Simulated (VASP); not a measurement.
# Settings for CH₄S: nudged elastic band

CH₄S, molecule in box, 6 atoms in the cell. RPBE, nudged elastic band; PAW potentials C, S, H (PBE set). VASP 6.6.1.

Wanted: barrier within 0.02 eV.

Path: methyl rotation in CH3SH.

The series start from Force threshold EDIFFG (eV/Å): -0.05; Optimiser of the band: quasi-Newton, POTIM 0.3; Spring constant SPRING: -5; First guess of the path: IDPP; Moving images: 3. Each series keeps the choices made before it, and each single choice may use up half of a tolerance. Times cover all steps of a run.

## Force threshold EDIFFG (eV/Å)

| Force threshold EDIFFG (eV/Å) | Barrier (eV) |
|---|---|
| -0.3 | 0.052 |
| -0.1 | 0.049 |
| -0.05 | 0.049 |
| -0.02 (reference) | 0.049 |

Chosen: -0.3, the loosest value from which every tighter one stays within half of the tolerance.

## Optimiser of the band

| Optimiser of the band | Barrier (eV) |
|---|---|
| quasi-Newton, POTIM 0.3 | 0.052 |
| quasi-Newton, POTIM 0.5 | 0.050 |
| quasi-Newton, POTIM 0.3, 2 steps kept | 0.052 |
| velocity quench, POTIM 0.1 | 0.051 |
| damped dynamics, POTIM 0.2, SMASS 0.8 | 0.051 |
| damped dynamics, POTIM 0.1, SMASS 2 (steepest descent) | 0.055 |

Chosen: quasi-Newton, POTIM 0.3.

## Spring constant SPRING

| Spring constant SPRING | Barrier (eV) |
|---|---|
| -5 | 0.052 |
| -1 | 0.052 |
| -15 | 0.052 |
| 0 | 0.052 |

Chosen: -5.

## First guess of the path

| First guess of the path | Barrier (eV) |
|---|---|
| IDPP | 0.052 |
| linear | 0.050 |
| linear, without the guessed midpoint | no result |

Chosen: IDPP.

## Moving images

| Moving images | Barrier (eV) |
|---|---|
| 1 | 0.052 |
| 3 | 0.052 |
| 5 | 0.052 |
| 7 (reference) | 0.052 |

Chosen: 1.

## All choices together

| Input | Barrier (eV) |
|---|---|
| conjugate gradient (naive) | 0.049 |
| chosen settings | 0.052 |
| reference settings throughout | 0.049 |

The tolerance is met.

## The input

INCAR.step1:
```
ALGO     = Normal         # electronic algorithm
EDIFF    = 1E-6           # SCF threshold, eV
EDIFFG   = -0.02          # ionic threshold
ENCUT    = 400            # plane-wave cutoff, eV
GGA      = RP             # functional
IBRION   = 2              # ionic algorithm
ISIF     = 2              # what is computed and relaxed
ISMEAR   = 0              # smearing method
ISYM     = 0            
LASPH    = T              # aspherical terms in the spheres
LCHARG   = F              # write CHGCAR
LREAL    = F              # projectors in reciprocal space
LWAVE    = F              # write WAVECAR
NELM     = 100            # most SCF steps
NSW      = 100            # ionic steps
POTIM    = 0.5            # step
PREC     = Normal         # precision mode
SIGMA    = 0.01           # smearing width, eV
```

INCAR.step3, as INCAR.step1 but for:
```
- EDIFFG = -0.02
- IBRION = 2
- ISIF = 2
- NSW = 100
- POTIM = 0.5
+ EDIFFG = -0.3
+ IBRION = 1
+ IMAGES = 1
+ NSW = 200
+ POTIM = 0.3
+ SPRING = -5
```

KPOINTS:
```
k-points
0
Gamma
  1 1 1
```

00/POSCAR:
```
H4CS
1.0
    9.0000000000      0.0000000000      0.0000000000
    0.0000000000      9.5000000000      0.0000000000
    0.0000000000      0.0000000000      9.0000000000
C S H
1 1 4
Direct
    0.4839790377      0.5834551767      0.4999849199
    0.4838101552      0.3909990399      0.4999846869
    0.6328505190      0.3741308367      0.4999847848
    0.3667642935      0.6157865215      0.4999848139
    0.5378336895      0.6252553892      0.6001561373
    0.5378336383      0.6252553518      0.3998136131
```

01/POSCAR:
```
H4CS
1.0
    9.0000000000      0.0000000000      0.0000000000
    0.0000000000      9.5000000000      0.0000000000
    0.0000000000      0.0000000000      9.0000000000
C S H
1 1 4
Direct
    0.4833099074      0.5826884211      0.4986337622
    0.4833099074      0.3917015789      0.4986337622
    0.6312020185      0.3750286316      0.4986337622
    0.4252739074      0.6155209474      0.5991550629
    0.5958454586      0.6249713684      0.5019962477
    0.4241301340      0.6249713684      0.4028563588
```

02/POSCAR:
```
H4CS
1.0
    9.0000000000      0.0000000000      0.0000000000
    0.0000000000      9.5000000000      0.0000000000
    0.0000000000      0.0000000000      9.0000000000
C S H
1 1 4
Direct
    0.4853889173      0.5839973786      0.5006204194
    0.4799998604      0.3915822143      0.4960895321
    0.6283899403      0.3705004131      0.4984427885
    0.5400557725      0.6228591614      0.6016974661
    0.5402261608      0.6270575179      0.4015169986
    0.3690106819      0.6188856305      0.5015417513
```

POSCAR.step1:
```
H4CS
1.0
    9.0000000000      0.0000000000      0.0000000000
    0.0000000000      9.5000000000      0.0000000000
    0.0000000000      0.0000000000      9.0000000000
C S H
1 1 4
Direct
    0.4840899444      0.5826884211      0.4999848260
    0.4840899444      0.3917015789      0.4999848260
    0.6319820556      0.3750286316      0.4999848260
    0.3680179444      0.6155209474      0.4999848260
    0.5374457222      0.6249713684      0.5991247149
    0.5374457222      0.6249713684      0.4008449371
```

POSCAR.step2:
```
H4CS
1.0
    9.0000000000      0.0000000000      0.0000000000
    0.0000000000      9.5000000000      0.0000000000
    0.0000000000      0.0000000000      9.0000000000
C S H
1 1 4
Direct
    0.4817498333      0.5826884211      0.4986337622
    0.4817498333      0.3917015789      0.4986337622
    0.6296419444      0.3750286316      0.4986337622
    0.5397858333      0.6155209474      0.5991550629
    0.5409296068      0.6249713684      0.4028563588
    0.3692142821      0.6249713684      0.5019962477
```

Commands (each step's output is kept before the next begins):
```
cat potpaw_PBE.64/C/POTCAR potpaw_PBE.64/S/POTCAR potpaw_PBE.64/H/POTCAR > POTCAR
cp INCAR.step1 INCAR
cp POSCAR.step1 POSCAR
mpirun -np 2 vasp_gam > vasp.out
cp POSCAR.step2 POSCAR
mpirun -np 2 vasp_gam > vasp.out
# 00 and 02 hold the relaxed ends, the second shifted as a whole so that the mean position stays; the images between are interpolated (pair-distance (IDPP), through a guessed midpoint)
cp INCAR.step3 INCAR
mpirun -np 1 vasp_gam > vasp.out
```

The naive input happens to agree within the tolerance here, in 381 s.

Limits: a single image in the middle can't show two humps with a dip between them, and says nothing of the springs.

The chosen input took VASP 6.6.1 133 s on 2 cores (Intel Xeon Platinum 8375C @ 2.90GHz (Ice Lake)), a shared host.
